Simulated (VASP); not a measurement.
These are PBE GGA, VASP's PBE PAW potentials (set 64) (plane waves; VASP 6.6.1) values and carry that method's errors.

Input for VASP

KPOINTS:
```
Automatic mesh
0
Gamma
1 1 1
0 0 0
```

POSCAR:
```
Ga32As31Se
1.0
 11.5222104216   0.0000000000   0.0000000000
  0.0000000000  11.5222104216   0.0000000000
  0.0000000000   0.0000000000  11.5222104216
Ga As Se
32 31 1
Cartesian
  5.7568016283  11.5187137153   0.0009065560
  8.6380995767   2.8816375909  11.5145480653
  8.6393542383  11.5107411603   2.8828533339
  0.0008863449  11.5205138545  11.5216579639
  2.8798201465   2.8772341201   0.0016441779
  5.7615096404   5.7560451537  11.5158809350
  8.6462554201   8.6445588161  11.5214709123
  2.8739749119  11.5150089767   2.8748519284
  5.7044840145   2.8213400363   2.8329341903
  8.6967779116   5.8158787388   2.8267929915
  5.7633901700  11.5073558335   5.7632564156
  8.7033396687   2.8202439676   5.8260700787
  8.6473037166  11.5147899234   8.6501013369
  0.0030028632   5.7658693233  11.5218239459
  2.8790284935   8.6422750529  11.5216179242
  0.0109973173   2.8819946642   2.8840104807
  2.8718678637   5.7581103993   2.8827178304
  5.7625620065   8.6502266145   2.8855386219
  0.0038808015  11.5160363880   5.7665556980
  2.8656731386   2.8809124751   5.7617667355
  5.6998302145   5.8180407699   5.8287712258
  8.6401593815   8.6532794621   5.7594323944
  2.8793969277  11.5200326201   8.6440859308
  5.7632683952   2.8792680909   8.6579092096
  8.6400751023   5.7599311713   8.6568400360
  0.0039567616   8.6447093561   2.8765428727
  0.0131324762   5.7602585127   5.7596315938
  2.8774694751   8.6443571797   5.7656149521
  0.0063805738   2.8751758788   8.6523129388
  2.8725796713   5.7674523852   8.6513513919
  5.7558517465   8.6465802289   8.6515080306
  0.0014766439   8.6430829500   8.6436174239
  7.2074481854   1.4369573611   1.4394983173
 10.0857075241   4.3123727924   1.4370756827
 10.0870758650   1.4346928389   4.3144537935
  1.4413329816   1.4404086987   1.4402555443
  4.3191329712   4.3253534727   1.4409157335
  7.1931599877   7.2047145825   1.4371741169
 10.0824325547  10.0803266380   1.4408508877
  4.3133629985   1.4316816636   4.3324783030
 10.0864076701   7.2057809550   4.3286836266
  7.1942095390   1.4329126170   7.2097513197
 10.0894939414   4.3290178087   7.2098500570
 10.0812137123   1.4397337725  10.0828459498
  1.4393149690   7.2008231495   1.4412688443
  4.3213473488  10.0817966520   1.4411922021
  1.4403218189   4.3213182011   4.3203498399
  4.3163777250   7.2044077691   4.3158393485
  7.2015567940  10.0809758616   4.3209637583
  1.4369431001   1.4379600135   7.2040156809
  4.3122265353   4.3105228543   7.2123201631
  7.2091958708   7.2081206435   7.2098619099
 10.0820718612  10.0830789692   7.2022083773
  4.3195543062   1.4385859334  10.0867681240
  7.2010234159   4.3205303319  10.0852253761
 10.0832867884   7.2023863666  10.0858882880
  1.4399718214  10.0807477622   4.3225818534
  1.4423415414   7.2025316859   7.2022731690
  4.3194447818  10.0783337277   7.2038309476
  1.4408066182   4.3205682999  10.0869849570
  4.3209231344   7.2004461865  10.0831736553
  7.2011730445  10.0821130496  10.0859922910
  1.4402288727  10.0819748061  10.0824404106
  7.2011713426   4.3208500594   4.3311283113
```

INCAR:
```
# general
SYSTEM     = Ga32As31Se
PREC       = Normal
ENCUT      = 400
LREAL      = Auto
LASPH      = .True.
ISYM       = 0
NELECT     = 259.0

# electronic loop
EDIFF      = 1E-6
NELM       = 100
NELMIN     = 4
ALGO       = Fast
LMAXMIX    = 4

# smearing
ISMEAR     = 0
SIGMA      = 0.05

# functional
GGA        = PE

# spin
ISPIN      = 2
MAGMOM     = 64*0.0156
NUPDOWN    = 1

# output
LWAVE      = .True.
LCHARG     = .False.
LORBIT     = 11

# other
LHYPERFINE = .True.
```

POTCAR, in this order: Ga As Se (PBE.64 set). Program: vasp_gam. Read from the step before: WAVECAR.

What VASP printed:

OSZICAR:
```
       N       E                     dE             d eps       ncg     rms          rms(c)
DAV:   1    -0.253029162523E+03   -0.25303E+03   -0.53762E-05   776   0.166E-02    0.732E-03
RMM:   2    -0.253029159449E+03    0.30735E-05   -0.14356E-05   719   0.674E-03    0.288E-03
RMM:   3    -0.253029158651E+03    0.79809E-06   -0.92915E-06   589   0.367E-03    0.148E-03
RMM:   4    -0.253029158770E+03   -0.11877E-06   -0.13635E-06   488   0.179E-03
   1 F= -.25302916E+03 E0= -.25302337E+03  d E =-.115740E-01  mag=     1.0000
```

**OUTCAR**
```
------------------------ aborting loop because EDIFF is reached ----------------------------------------
  FORCE on cell =-STRESS in cart. coord.  units (eV):
  Direction    XX          YY          ZZ          XY          YZ          ZX
  --------------------------------------------------------------------------------------
  Total       35.1612461     35.1826805     35.1132564      0.1919018      0.0007283     -0.0729983
  in kB       36.8270925     36.8495425     36.7768293      0.2009935      0.0007628     -0.0764568
  external PRESSURE =      36.8178214 kB  Pullay stress =       0.0000000 kB
  volume of cell :     1529.70
      direct lattice vectors                 reciprocal lattice vectors
    11.522210422  0.000000000  0.000000000     0.086788903  0.000000000  0.000000000
     0.000000000 11.522210422  0.000000000     0.000000000  0.086788903  0.000000000
     0.000000000  0.000000000 11.522210422     0.000000000  0.000000000  0.086788903
 POSITION                                       TOTAL-FORCE (eV/Angst)
 -----------------------------------------------------------------------------------
      5.75680     11.51871      0.00091        -0.007749      0.000123      0.001136
      8.63810      2.88164     11.51455         0.005543     -0.005635     -0.001797
      8.63935     11.51074      2.88285         0.006924     -0.004498      0.002512
      0.00089     11.52051     11.52166        -0.000973      0.003785      0.005116
      2.87982      2.87723      0.00164        -0.005890     -0.012796     -0.002399
      5.76151      5.75605     11.51588        -0.001061      0.008528     -0.004625
      8.64626      8.64456     11.52147         0.003333     -0.000522      0.001989
      2.87397     11.51501      2.87485         0.003669      0.003771      0.004383
      5.70448      2.82134      2.83293         0.006227      0.010796     -0.009154
      8.69678      5.81588      2.82679         0.001458      0.004325     -0.007203
      5.76339     11.50736      5.76326        -0.008850      0.011952      0.004768
      8.70334      2.82024      5.82607        -0.014092      0.011165     -0.022000
      8.64730     11.51479      8.65010         0.001554      0.002665      0.000991
      0.00300      5.76587     11.52182        -0.000321      0.000815      0.002921
      2.87903      8.64228     11.52162         0.002135     -0.001704      0.006699
      0.01100      2.88199      2.88401         0.002978     -0.006745     -0.001688
      2.87187      5.75811      2.88272        -0.010483      0.006486      0.003796
      5.76256      8.65023      2.88554        -0.004272      0.004091     -0.003318
      0.00388     11.51604      5.76656        -0.001617      0.003696      0.009791
      2.86567      2.88091      5.76177         0.019419     -0.005477      0.011052
      5.69983      5.81804      5.82877         0.006938      0.001786     -0.025726
      8.64016      8.65328      5.75943         0.001170     -0.002713      0.011460
      2.87940     11.52003      8.64409         0.000855      0.003477      0.002921
      5.76327      2.87927      8.65791        -0.006987     -0.003426     -0.014028
      8.64008      5.75993      8.65684         0.005594      0.002228     -0.015723
      0.00396      8.64471      2.87654         0.001475      0.001155      0.002800
      0.01313      5.76026      5.75963        -0.004644      0.000659      0.012340
      2.87747      8.64436      5.76561        -0.003239      0.001995      0.011392
      0.00638      2.87518      8.65231        -0.006417     -0.002411     -0.009348
      2.87258      5.76745      8.65135         0.010261     -0.005575     -0.009500
      5.75585      8.64658      8.65151        -0.002644     -0.001170      0.000931
      0.00148      8.64308      8.64362        -0.003479     -0.002398      0.000532
      7.20745      1.43696      1.43950         0.001116     -0.008123     -0.002965
     10.08571      4.31237      1.43708        -0.000913      0.008132      0.007471
     10.08708      1.43469      4.31445        -0.004251      0.000227      0.009980
      1.44133      1.44041      1.44026        -0.000930     -0.014342     -0.001492
      4.31913      4.32535      1.44092        -0.007605      0.004818     -0.004289
      7.19316      7.20471      1.43717         0.007019     -0.000799      0.005333
     10.08243     10.08033      1.44085         0.008082      0.000151     -0.003514
      4.31336      1.43168      4.33248         0.004703      0.005068     -0.009791
     10.08641      7.20578      4.32868         0.000223     -0.003100      0.000558
      7.19421      1.43291      7.20975         0.008395      0.004000     -0.003181
     10.08949      4.32902      7.20985        -0.001711     -0.007041      0.000849
     10.08121      1.43973     10.08285         0.007813     -0.008973      0.005446
      1.43931      7.20082      1.44127         0.005072      0.011893     -0.005602
      4.32135     10.08180      1.44119        -0.017132     -0.005180     -0.001952
      1.44032      4.32132      4.32035         0.004142     -0.005629      0.010489
      4.31638      7.20441      4.31584         0.004157     -0.005666      0.007222
      7.20156     10.08098      4.32096        -0.004095      0.005479      0.007381
      1.43694      1.43796      7.20402         0.003984      0.001586      0.008269
      4.31223      4.31052      7.21232         0.005792      0.010519     -0.003318
      7.20920      7.20812      7.20986        -0.009532     -0.007034     -0.004440
     10.08207     10.08308      7.20221         0.006516     -0.007470      0.014767
      4.31955      1.43859     10.08677        -0.003313     -0.007689     -0.001712
      7.20102      4.32053     10.08523         0.000118     -0.001385     -0.011349
     10.08329      7.20239     10.08589         0.002668      0.005462     -0.004849
      1.43997     10.08075      4.32258        -0.000961     -0.004749     -0.008773
      1.44234      7.20253      7.20227        -0.005876      0.003654      0.012823
      4.31944     10.07833      7.20383         0.002015      0.003389      0.010635
      1.44081      4.32057     10.08698        -0.000974      0.001992      0.005025
      4.32092      7.20045     10.08317        -0.012572      0.005856      0.008389
      7.20117     10.08211     10.08599         0.000873     -0.003692      0.004791
      1.44023     10.08197     10.08244        -0.000793     -0.004011      0.006034
      7.20117      4.32085      4.33113         0.001156     -0.005773     -0.029255
 -----------------------------------------------------------------------------------
    total drift:                                0.029483      0.026566     -0.118618
  FREE ENERGIE OF THE ION-ELECTRON SYSTEM (eV)
  ---------------------------------------------------
  free  energy   TOTEN  =      -253.0291587702 eV

  energy  without entropy=     -253.0175847391  energy(sigma->0) =     -253.02337175

 total charge

# of ion       s       p       d       tot
------------------------------------------
    1        1.092   1.136   0.126   2.355
    2        1.091   1.138   0.126   2.355
    3        1.091   1.137   0.126   2.355
    4        1.090   1.135   0.126   2.351
    5        1.092   1.136   0.126   2.355
    6        1.091   1.138   0.126   2.355
    7        1.092   1.136   0.126   2.354
    8        1.092   1.135   0.126   2.353
    9        1.102   1.088   0.125   2.315
   10        1.102   1.087   0.125   2.314
   11        1.091   1.137   0.126   2.354
   12        1.102   1.088   0.125   2.315
   13        1.093   1.136   0.126   2.355
   14        1.092   1.136   0.126   2.355
   15        1.090   1.135   0.125   2.350
   16        1.091   1.138   0.126   2.355
   17        1.091   1.138   0.126   2.355
   18        1.091   1.138   0.126   2.355
   19        1.092   1.137   0.126   2.355
   20        1.091   1.137   0.126   2.353
...
```
(Selected blocks of OUTCAR.)

The cell is charged, with a uniform compensating background.  The supercell is sampled at Γ alone, which is coarse: total energies, pressure and levels can be off, energies of defects by several tenths of an eV.

The cell is a supercell with a defect, built from GaAs (zinc blende): Se_As, charge -2. Se on an As site is a donor, so the surplus electrons here fill conduction-band states spread over the cell, not a localized level of the defect: this isn't a true bound charge state.
